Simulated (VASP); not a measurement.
# Gap, carriers and strain in H2Pb (P-3m1), part 2 of 3

The runs below take H2Pb at its given cell and follow the band edges through several levels. The cell is generated by rule, not measured, and may not be a known phase.

VASP 6.6.1, plane waves and PAW; the level of theory is named at each step.

So far: The starting structure; Relaxation of the atoms.

## Step 3: Bands on a dense mesh

Level of this step: LDA; plane waves and PAW (Pb_d, H); invented cell (VASP).

A dense even mesh and a path are solved together, since either alone can miss a band edge.

Input file INCAR:

```
SYSTEM = H2Pb
PREC = Accurate
ENCUT = 400
EDIFF = 1E-06
NELM = 100
ISMEAR = 0
SIGMA = 0.02
LREAL = .FALSE.
ALGO = Normal
GGA = CA
NBANDS = 21
LORBIT = 11
LWAVE = .FALSE.
LCHARG = .FALSE.
KPAR = 4
ISIF = 2
```

Input file POSCAR:

```
H2Pb
1.0
    3.6628128290      0.0000000000      0.0000000000
   -1.8314064140      3.1720889590      0.0000000000
    0.0000000000      0.0000000000      5.8906700000
Pb H
1 2
Direct
    0.0000000000      0.0000000000      0.0000000000
    0.3333333330      0.6666666670      0.1479309263
    0.6666666670      0.3333333330      0.8520690737
```

Input file KPOINTS:

```
Automatic mesh
0
Gamma
12 12 8
0 0 0
```

Input file KPOINTS_OPT:

```
Line mode
24
Line-mode
Reciprocal
  0.00000000   0.00000000   0.00000000 GAMMA
  0.50000000   0.00000000   0.00000000 M

  0.50000000   0.00000000   0.00000000 M
  0.33333333   0.33333333   0.00000000 K

  0.33333333   0.33333333   0.00000000 K
  0.00000000   0.00000000   0.00000000 GAMMA

  0.00000000   0.00000000   0.00000000 GAMMA
  0.00000000   0.00000000   0.50000000 A

  0.00000000   0.00000000   0.50000000 A
  0.50000000   0.00000000   0.50000000 L

  0.50000000   0.00000000   0.50000000 L
  0.33333333   0.33333333   0.50000000 H

  0.33333333   0.33333333   0.50000000 H
  0.00000000   0.00000000   0.50000000 A

  0.50000000   0.00000000   0.50000000 L
  0.50000000   0.00000000   0.00000000 M

  0.33333333   0.33333333   0.00000000 K
  0.33333333   0.33333333   0.50000000 H
```

Potentials, in the order of the species: Pb_d and H (LDA family, release 64).

Launch:

```sh
$ mpirun -np 4 vasp_std
```

The program printed:

```text
[... set-up lines as in an earlier step ...]
 entering main loop
       N       E                     dE             d eps       ncg     rms          rms(c)
DAV:   1     0.125461632892E+03    0.12546E+03   -0.59084E+03  5552   0.580E+02
DAV:   2    -0.653312611588E+00   -0.12611E+03   -0.11719E+03  5851   0.208E+02
DAV:   3    -0.970222403492E+01   -0.90489E+01   -0.89682E+01  6842   0.631E+01
DAV:   4    -0.995442740037E+01   -0.25220E+00   -0.25209E+00  6512   0.121E+01
DAV:   5    -0.996524768014E+01   -0.10820E-01   -0.10820E-01  7626   0.235E+00    0.352E+00
DAV:   6    -0.951168155324E+01    0.45357E+00   -0.12522E-01  8096   0.351E+00    0.137E+00
DAV:   7    -0.942801363213E+01    0.83668E-01   -0.13123E-01  6712   0.203E+00    0.291E-01
DAV:   8    -0.942783144007E+01    0.18219E-03   -0.20323E-02  7439   0.111E+00    0.133E-01
DAV:   9    -0.942818656843E+01   -0.35513E-03   -0.80980E-04  6534   0.131E-01    0.479E-02
DAV:  10    -0.942826184067E+01   -0.75272E-04   -0.18632E-04  6676   0.174E-01    0.167E-02
DAV:  11    -0.942829381341E+01   -0.31973E-04   -0.22425E-05  6261   0.442E-02    0.119E-02
DAV:  12    -0.942829732143E+01   -0.35080E-05   -0.25831E-06  6482   0.102E-02    0.385E-03
DAV:  13    -0.942829791165E+01   -0.59021E-06   -0.74847E-07  5732   0.758E-03
   1 F= -.94282979E+01 E0= -.94281420E+01  d E =-.311739E-03
 Start KPOINTS_OPT (optional k-point list driver)
k-point batch [1-131\216]
       N       E                     dE             ncg
DAV:   1    -0.567687649037E+04   -0.44232E+05     5528
DAV:   2    -0.219504868462E+05   -0.16274E+05     5855
DAV:   3    -0.231229857471E+05   -0.11725E+04     6863
DAV:   4    -0.231559945560E+05   -0.33009E+02     6657
DAV:   5    -0.231574213726E+05   -0.14268E+01     7447
DAV:   6    -0.231574762269E+05   -0.54854E-01     7295
DAV:   7    -0.231574770154E+05   -0.78844E-03     7688
DAV:   8    -0.231574770226E+05   -0.71997E-05     5350
DAV:   9    -0.231574770236E+05   -0.10295E-05     4155
DAV:  10    -0.231574770240E+05   -0.42270E-06     4106
k-point batch [132-216\216]
       N       E                     dE             ncg
DAV:   1     0.102460889372E+05   -0.42916E+05     3578
DAV:   2    -0.322598795242E+03   -0.10569E+05     3880
DAV:   3    -0.106040350512E+04   -0.73780E+03     4325
DAV:   4    -0.108001265878E+04   -0.19609E+02     4139
DAV:   5    -0.108085337123E+04   -0.84071E+00     4834
DAV:   6    -0.108088796156E+04   -0.34590E-01     4734
DAV:   7    -0.108088852256E+04   -0.56100E-03     4934
DAV:   8    -0.108088852687E+04   -0.43166E-05     3031
DAV:   9    -0.108088852767E+04   -0.79425E-06     2665
```

It took 16 s on 4 MPI ranks of Intel Xeon 6975P-C (Granite Rapids), shared host; peak memory 1.1 GiB; 62 s of CPU time.

From OUTCAR (step 3):

```text
The static configuration has the point symmetry D_3d.

 Found    131 irreducible k-points:

   k-points           NKPTS =    131   k-points in BZ     NKDIM =    131   number of bands    NBANDS=     21

   NELECT =      16.0000    total number of electrons

 E-fermi :   1.7952

 k-point     1 :       0.0000    0.0000    0.0000
  band No.  band energies     occupation
    ...
      3     -15.6358      2.00000
      4     -15.5691      2.00000
      5     -15.5691      2.00000
      6      -9.6519      2.00000
      7      -2.4991      2.00000
      8       3.1017      0.00000
      9       5.0145      0.00000
     10       5.2010      0.00000
     11       6.5125      0.00000
     12       6.5125      0.00000
    ...

 k-point     2 :       0.0833    0.0000    0.0000
  band No.  band energies     occupation
    ...
      3     -15.6241      2.00000
      4     -15.5761      2.00000
      5     -15.5704      2.00000
      6      -9.5495      2.00000
      7      -2.4023      2.00000
      8       2.8666      0.00000
      9       4.2553      0.00000
     10       5.0038      0.00000
     11       6.2102      0.00000
     12       7.1485      0.00000
    ...

  Total       -0.3213088     -0.3213088     -0.4617043     -0.0000000     -0.0000000     -0.0000000
  in kB       -7.5215696     -7.5215696    -10.8081084     -0.0000000     -0.0000000     -0.0000000
  external PRESSURE =      -8.6170825 kB  Pullay stress =       0.0000000 kB

 POSITION                                       TOTAL-FORCE (eV/Angst)
 -----------------------------------------------------------------------------------
      0.00000      0.00000      0.00000         0.000000      0.000000      0.000000
     -0.00000      2.11473      0.87141         0.000000      0.000000     -0.036588
      1.83141      1.05736      5.01926        -0.000000     -0.000000      0.036588
 -----------------------------------------------------------------------------------
    total drift:                               -0.000000     -0.000000     -0.000000

  FREE ENERGIE OF THE ION-ELECTRON SYSTEM (eV)
  ---------------------------------------------------
  free  energy   TOTEN  =        -9.4282979116 eV

  energy  without entropy=       -9.4279861723  energy(sigma->0) =       -9.42814204

 total charge
# of ion       s       p       d       tot
------------------------------------------
    1        1.434   0.669   9.834  11.937
    2        0.459   0.006   0.000   0.465
    3        0.459   0.006   0.000   0.465
--------------------------------------------------
tot          2.351   0.681   9.834  12.867

[... 5 parts as in an earlier step ...]

[... 7 further parts left out ...]
```

Numbers from this step:

* SCF cycles: 13
* bands: 21
* irreducible k-points: 131
* free energy (TOTEN): -9.428 eV
* energy at zero smearing: -9.428 eV
* Fermi energy: 1.795 eV
* pressure: -0.8617 GPa

Electronic bands along the path, in eV, zero at the Fermi level; # counts the bands kept:

| point | #1 | #2 | #3 | #4 | #5 | #6 | #7 |
| --- | --- | --- | --- | --- | --- | --- | --- |
| Γ | -11.45 | -4.29 | 1.31 | 3.22 | 3.41 | 4.72 | 4.72 |
| 0.48 of the way | -10.60 | -3.67 | -1.57 | 2.01 | 2.76 | 3.13 | 6.15 |
| M | -8.48 | -6.22 | -1.37 | 0.29 | 1.98 | 5.17 | 5.22 |
| 0.48 of the way | -8.28 | -5.89 | -2.75 | 0.58 | 2.14 | 4.65 | 5.68 |
| K | -7.88 | -4.87 | -4.87 | 1.17 | 2.78 | 2.78 | 6.59 |
| 0.52 of the way | -10.32 | -3.46 | -2.22 | 0.81 | 2.86 | 4.51 | 5.18 |
| Γ | -11.45 | -4.29 | 1.31 | 3.22 | 3.41 | 4.72 | 4.72 |
| 0.48 of the way | -11.44 | -4.45 | 1.72 | 2.88 | 4.09 | 4.73 | 4.73 |
| A | -11.42 | -4.61 | 2.37 | 2.46 | 4.75 | 4.75 | 5.67 |
| 0.52 of the way | -10.42 | -3.86 | -1.96 | 1.58 | 3.00 | 5.09 | 5.96 |
| L | -8.46 | -6.19 | -1.49 | -0.16 | 2.01 | 4.34 | 5.73 |
| 0.48 of the way | -8.26 | -5.86 | -2.77 | 0.12 | 1.78 | 4.31 | 6.26 |
| H | -7.87 | -4.84 | -4.84 | 0.72 | 2.31 | 2.31 | 8.60 |
| 0.48 of the way | -10.08 | -3.59 | -2.63 | 0.27 | 4.21 | 4.51 | 5.64 |
| A | -11.42 | -4.61 | 2.37 | 2.46 | 4.75 | 4.75 | 5.67 |
| jump to L | -8.46 | -6.19 | -1.49 | -0.16 | 2.01 | 4.34 | 5.73 |
| 0.48 of the way | -8.47 | -6.20 | -1.44 | 0.03 | 2.00 | 4.52 | 5.80 |
| M | -8.48 | -6.22 | -1.37 | 0.29 | 1.98 | 5.17 | 5.22 |
| jump to K | -7.88 | -4.87 | -4.87 | 1.17 | 2.78 | 2.78 | 6.59 |
| 0.48 of the way | -7.88 | -4.85 | -4.85 | 0.94 | 2.54 | 2.54 | 7.40 |
| H | -7.87 | -4.84 | -4.84 | 0.72 | 2.31 | 2.31 | 8.60 |

Of the projections kept (Pb, H), the largest for each band there; the rest of the weight can lie on other orbitals:

| point | #1 | #2 | #3 | #4 | #5 | #6 | #7 |
| --- | --- | --- | --- | --- | --- | --- | --- |
| Γ | Pb 0.87 | H 0.58 | Pb 0.67 | H 0.60 | H 0.60 | Pb 0.99 | Pb 0.99 |
| M | Pb 0.96 | Pb 0.51 | H 0.71 | Pb 0.93 | Pb 0.97 | Pb 0.97 | Pb 0.75 |
| K | Pb 1.00 | H 0.52 | H 0.52 | Pb 0.99 | Pb 0.56 | Pb 0.56 | Pb 1.00 |
| Γ | Pb 0.87 | H 0.58 | Pb 0.67 | H 0.60 | H 0.60 | Pb 0.99 | Pb 0.99 |
| A | Pb 0.87 | H 0.56 | Pb 0.50 | H 0.89 | Pb 0.99 | Pb 0.99 | Pb 0.91 |
| L | Pb 0.96 | Pb 0.51 | H 0.72 | Pb 0.94 | Pb 0.97 | Pb 0.77 | Pb 0.54 |

The electronic bands as a text plot (rows in eV, shown from -8.0 to 6.0 only):

```
    5.7 |  *  ******  *    **     ***********      **********
    5.2 | *     ***       *  *      ****             **     *
    4.6 |**        *   *************    *****      **  *****
    4.0 |  *   *        *       *   **       *    ** **
    3.4 |** * *     * ****   ***      *          **
    2.8 |  ***       **   * ** ***     *      * **           **
    2.2 | *** *******      **    *****  ***   ***     *******  **
    1.6 |    *             *   **     **   ***       *
    1.1 |**   *     ***   *  **     *   *           *        ***
    0.5 |      *****   * *  *            *   ****     *     *   *
   -0.1 |  *            *            *    ***    ***     ***
   -0.7 |                  *                         *
   -1.3 |   *   **                        *              ****
   -1.9 |    * *          *           *  * *        *
   -2.4 |     *   *                    **   *
   -3.0 |          *     *                         *
   -3.6 |   **         *****           *     *   ****
   -4.2 |***  *     * *     *****   *** *     * *    **
   -4.8 |            ***         ***           ***     **    ****
   -5.4 |      *    *                    *   **
   -6.0 |       ****                      ***            ****
   -6.5 |
   -7.1 |
   -7.7 |            *                        **             ****
         Γ      M    K        Γ   A       L    H       A|L M|K  H
```

Of the bands kept, 2 cross the Fermi level on this path.

## Step 4: Bands with spin-orbit coupling

This step: LDA, spin-orbit coupling; plane waves and PAW (Pb_d, H); invented cell (VASP 6.6.1).

Spin-orbit coupling can split and shift the band edges, more so for heavy elements, so the bands are solved again with spinors.

INCAR, as its differences from that of step 3:

```diff
@@ -10,3 +10,8 @@
 GGA = CA
-NBANDS = 21
+LNONCOLLINEAR = .TRUE.
+MAGMOM = 0 0 0 0 0 0 0 0 0
+NBANDS = 28
+GGA_COMPAT = .FALSE.
+LASPH = .TRUE.
+LSORBIT = .TRUE.
 LORBIT = 11
```

POSCAR is that of step 3.

Input file KPOINTS:

```
Automatic mesh
0
Gamma
8 8 6
0 0 0
```

KPOINTS_OPT, as its differences from that of step 3:

```diff
@@ -1,3 +1,3 @@
 Line mode
-24
+16
 Line-mode
```

Launch:

```sh
$ mpirun -np 4 vasp_ncl
```

The program printed:

```text
[... set-up lines as in an earlier step ...]
 entering main loop
       N       E                     dE             d eps       ncg     rms          rms(c)
DAV:   1     0.143501340037E+03    0.14350E+03   -0.61677E+03  2800   0.897E+02
DAV:   2     0.235464403231E+01   -0.14115E+03   -0.13503E+03  2976   0.290E+02
DAV:   3    -0.987271973252E+01   -0.12227E+02   -0.12056E+02  3620   0.111E+02
DAV:   4    -0.103363236861E+02   -0.46360E+00   -0.46289E+00  3276   0.269E+01
DAV:   5    -0.103599550351E+02   -0.23631E-01   -0.23630E-01  4132   0.525E+00    0.317E+00
DAV:   6    -0.998531397380E+01    0.37464E+00   -0.19428E-01  3672   0.519E+00    0.136E+00
DAV:   7    -0.990441825688E+01    0.80896E-01   -0.21405E-01  3684   0.312E+00    0.367E-01
DAV:   8    -0.990404226830E+01    0.37599E-03   -0.20227E-02  3312   0.153E+00    0.255E-01
DAV:   9    -0.990425563992E+01   -0.21337E-03   -0.45114E-03  3656   0.832E-01    0.873E-02
DAV:  10    -0.990395578871E+01    0.29985E-03   -0.13928E-03  3608   0.650E-01    0.438E-02
DAV:  11    -0.990400775871E+01   -0.51970E-04   -0.16606E-04  3328   0.150E-01    0.173E-02
DAV:  12    -0.990402432501E+01   -0.16566E-04   -0.29671E-05  3356   0.370E-02    0.128E-02
DAV:  13    -0.990402361442E+01    0.71060E-06   -0.32070E-06  3056   0.196E-02
   1 F= -.99040236E+01 E0= -.99038515E+01  d E =-.344223E-03  mag=    -0.0000     0.0000    -0.0000
 Start KPOINTS_OPT (optional k-point list driver)
k-point batch [1-50\144]
       N       E                     dE             ncg
DAV:   1    -0.117620830475E+04   -0.15827E+05     2800
DAV:   2    -0.823093045994E+04   -0.70547E+04     3008
DAV:   3    -0.884307135937E+04   -0.61214E+03     3600
DAV:   4    -0.886667916931E+04   -0.23608E+02     3216
DAV:   5    -0.886785449871E+04   -0.11753E+01     4004
DAV:   6    -0.886787157755E+04   -0.17079E-01     3424
DAV:   7    -0.886787205774E+04   -0.48019E-03     4016
DAV:   8    -0.886787206426E+04   -0.65199E-05     2944
DAV:   9    -0.886787206457E+04   -0.31326E-06     1756
[...]
k-point batch [101-144\144]
       N       E                     dE             ncg
DAV:   1     0.191943197205E+04   -0.19586E+05     2464
DAV:   2    -0.423176732194E+04   -0.61512E+04     2608
DAV:   3    -0.476128033587E+04   -0.52951E+03     3032
DAV:   4    -0.478124906824E+04   -0.19969E+02     2924
DAV:   5    -0.478224372237E+04   -0.99465E+00     3584
DAV:   6    -0.478225597337E+04   -0.12251E-01     3036
DAV:   7    -0.478225638591E+04   -0.41254E-03     3568
DAV:   8    -0.478225639110E+04   -0.51914E-05     2732
DAV:   9    -0.478225639134E+04   -0.23834E-06     1652
```

Wall time 28 s (4 MPI ranks); peak memory 1.3 GiB.

OUTCAR, selected parts (step 4):

```text
The static configuration has the point symmetry D_3d.

 Found     50 irreducible k-points:

   k-points           NKPTS =     50   k-points in BZ     NKDIM =     50   number of bands    NBANDS=     28

   NELECT =      16.0000    total number of electrons

 E-fermi :   1.7187

 k-point     1 :       0.0000    0.0000    0.0000
  band No.  band energies     occupation
    ...
     10     -14.5036      1.00000
     11      -9.6386      1.00000
     12      -9.6386      1.00000
     13      -2.5838      1.00000
     14      -2.5838      1.00000
     15       3.0999      0.00000
     16       3.0999      0.00000
     17       4.6652      0.00000
     18       4.6652      0.00000
     19       4.9885      0.00000
    ...

 k-point     2 :       0.1250    0.0000    0.0000
  band No.  band energies     occupation
    ...
     10     -14.5100      1.00000
     11      -9.4095      1.00000
     12      -9.4095      1.00000
     13      -2.3728      1.00000
     14      -2.3728      1.00000
     15       2.2561      0.00000
     16       2.2561      0.00000
     17       3.8644      0.00000
     18       3.8644      0.00000
     19       4.6543      0.00000
    ...

  Total       -0.7163675     -0.7163675     -0.4857936     -0.0000000      0.0000000     -0.0000000
  in kB      -16.7695605    -16.7695605    -11.3720183     -0.0000000      0.0000000     -0.0000000
  external PRESSURE =     -14.9703798 kB  Pullay stress =       0.0000000 kB

 POSITION                                       TOTAL-FORCE (eV/Angst)
 -----------------------------------------------------------------------------------
      0.00000      0.00000      0.00000        -0.000000      0.000000     -0.000000
     -0.00000      2.11473      0.87141         0.000000     -0.000000     -0.026926
      1.83141      1.05736      5.01926        -0.000000      0.000000      0.026926
 -----------------------------------------------------------------------------------
    total drift:                               -0.000000      0.000000     -0.000000

  FREE ENERGIE OF THE ION-ELECTRON SYSTEM (eV)
  ---------------------------------------------------
  free  energy   TOTEN  =        -9.9040236144 eV

  energy  without entropy=       -9.9036793916  energy(sigma->0) =       -9.90385150

 Spin-Orbit-Coupling matrix elements
 Ion:    1  E_soc:     -0.9631455
 Ion:    2  E_soc:      0.0000003
 Ion:    3  E_soc:      0.0000003

 total charge
# of ion       s       p       d       tot
------------------------------------------
    1        1.417   0.695   9.835  11.947
    2        0.453   0.006   0.000   0.459
    3        0.453   0.006   0.000   0.459
--------------------------------------------------
tot          2.323   0.708   9.835  12.865

 magnetization (x)
# of ion       s       p       d       tot
------------------------------------------
    1        0.000   0.000   0.000   0.000
    2        0.000   0.000   0.000   0.000
    3        0.000   0.000   0.000   0.000
--------------------------------------------------
tot          0.000   0.000   0.000   0.000

 magnetization (y)
# of ion       s       p       d       tot
------------------------------------------
    1        0.000  -0.000   0.000  -0.000
    2        0.000   0.000   0.000   0.000
    3        0.000   0.000   0.000   0.000
--------------------------------------------------
tot          0.000   0.000   0.000   0.000

 magnetization (z)
# of ion       s       p       d       tot
------------------------------------------
    1       -0.000   0.000   0.000   0.000
    2        0.000   0.000   0.000   0.000
    3        0.000   0.000   0.000   0.000
--------------------------------------------------
tot         -0.000   0.000   0.000   0.000

[... 7 parts as in an earlier step ...]

[... 5 further parts left out ...]
```

LASPH is on here and off in scalar runs of this session, so a comparison with those holds both changes.

Numbers from this step:

| Item | Value |
| --- | --- |
| bands | 28 |
| irreducible k-points | 50 |
| free energy (TOTEN) | -9.904 eV |
| energy at zero smearing | -9.904 eV |
| Fermi energy | 1.719 eV |
| pressure | -1.497 GPa |

The spin moment in the PAW sphere vanishes on all atoms.

On-site spin-orbit energy by atom:

| atom | on-site spin-orbit energy (eV) |
| --- | --- |
| Pb1 | -0.963 |
| H2 | 0.000 |
| H3 | 0.000 |

Electronic bands along the path, in eV, zero at the Fermi level; # counts the bands kept:

| point | #5 | #6 | #7 | #8 | #9 | #10 | #11 | #12 |
| --- | --- | --- | --- | --- | --- | --- | --- | --- |
| Γ | 1.38 | 1.38 | 2.95 | 2.95 | 3.27 | 3.27 | 4.21 | 4.21 |
| 0.53 of the way | -1.97 | -1.97 | 1.69 | 1.69 | 2.87 | 2.87 | 3.15 | 3.15 |
| M | -1.34 | -1.34 | 0.13 | 0.13 | 2.11 | 2.11 | 5.26 | 5.26 |
| 0.47 of the way | -2.69 | -2.69 | 0.47 | 0.47 | 2.24 | 2.24 | 4.76 | 4.76 |
| K | -4.67 | -4.67 | 1.06 | 1.06 | 2.75 | 2.75 | 3.03 | 3.03 |
| 0.47 of the way | -2.73 | -2.73 | 0.48 | 0.48 | 3.16 | 3.16 | 4.33 | 4.33 |
| Γ | 1.38 | 1.38 | 2.95 | 2.95 | 3.27 | 3.27 | 4.21 | 4.21 |
| 0.47 of the way | 1.77 | 1.77 | 2.79 | 2.79 | 3.43 | 3.43 | 4.54 | 4.54 |
| A | 2.42 | 2.42 | 2.44 | 2.44 | 3.55 | 3.55 | 5.66 | 5.66 |
| 0.53 of the way | -2.04 | -2.04 | 1.49 | 1.49 | 2.90 | 2.90 | 5.14 | 5.14 |
| L | -1.46 | -1.46 | -0.26 | -0.26 | 2.07 | 2.07 | 4.42 | 4.42 |
| 0.47 of the way | -2.71 | -2.71 | 0.06 | 0.06 | 1.86 | 1.86 | 4.41 | 4.41 |
| H | -4.65 | -4.65 | 0.65 | 0.65 | 2.27 | 2.27 | 2.53 | 2.53 |
| 0.47 of the way | -2.72 | -2.72 | 0.20 | 0.20 | 3.90 | 3.90 | 4.72 | 4.72 |
| A | 2.42 | 2.42 | 2.44 | 2.44 | 3.55 | 3.55 | 5.66 | 5.66 |
| jump to L | -1.46 | -1.46 | -0.26 | -0.26 | 2.07 | 2.07 | 4.42 | 4.42 |
| 0.47 of the way | -1.41 | -1.41 | -0.10 | -0.10 | 2.08 | 2.08 | 4.60 | 4.60 |
| M | -1.34 | -1.34 | 0.13 | 0.13 | 2.11 | 2.11 | 5.26 | 5.26 |
| jump to K | -4.67 | -4.67 | 1.06 | 1.06 | 2.75 | 2.75 | 3.03 | 3.03 |
| 0.47 of the way | -4.66 | -4.66 | 0.86 | 0.86 | 2.52 | 2.52 | 2.79 | 2.79 |
| H | -4.65 | -4.65 | 0.65 | 0.65 | 2.27 | 2.27 | 2.53 | 2.53 |

Of the projections kept (Pb, H), the largest for each band there; the rest of the weight can lie on other orbitals:

| point | #5 | #6 | #7 | #8 | #9 | #10 | #11 | #12 |
| --- | --- | --- | --- | --- | --- | --- | --- | --- |
| Γ | Pb 0.67 | Pb 0.67 | Pb 0.69 | Pb 0.69 | H 0.60 | H 0.60 | Pb 0.85 | Pb 0.85 |
| M | H 0.71 | H 0.71 | Pb 0.93 | Pb 0.93 | Pb 0.96 | Pb 0.96 | Pb 0.97 | Pb 0.97 |
| K | H 0.55 | H 0.55 | Pb 0.93 | Pb 0.93 | Pb 0.61 | Pb 0.61 | Pb 0.58 | Pb 0.58 |
| Γ | Pb 0.67 | Pb 0.67 | Pb 0.69 | Pb 0.69 | H 0.60 | H 0.60 | Pb 0.85 | Pb 0.85 |
| A | Pb 0.50 | Pb 0.50 | H 0.76 | H 0.76 | Pb 0.99 | Pb 0.99 | Pb 0.98 | Pb 0.98 |
| L | H 0.71 | H 0.71 | Pb 0.93 | Pb 0.93 | Pb 0.96 | Pb 0.96 | Pb 0.77 | Pb 0.77 |

[end of part 2 of 3]

[Lines on the potential files, build, host, timing and source positions are cut from VASP's logs without a mark.]

[Logs are printed without paths, hosts, clocks, repeated set-up lines and the standing remarks that a program may print on its own settings, such as how far it seeks lower states.]

[Hosts, paths, dates, database ids (printed as entryN), source tags and the programs' standing remarks are cut or masked in the printed files.]

[In band tables of VASP the shares of atoms and orbitals are scaled to a sum of 1 inside the atoms' spheres.]
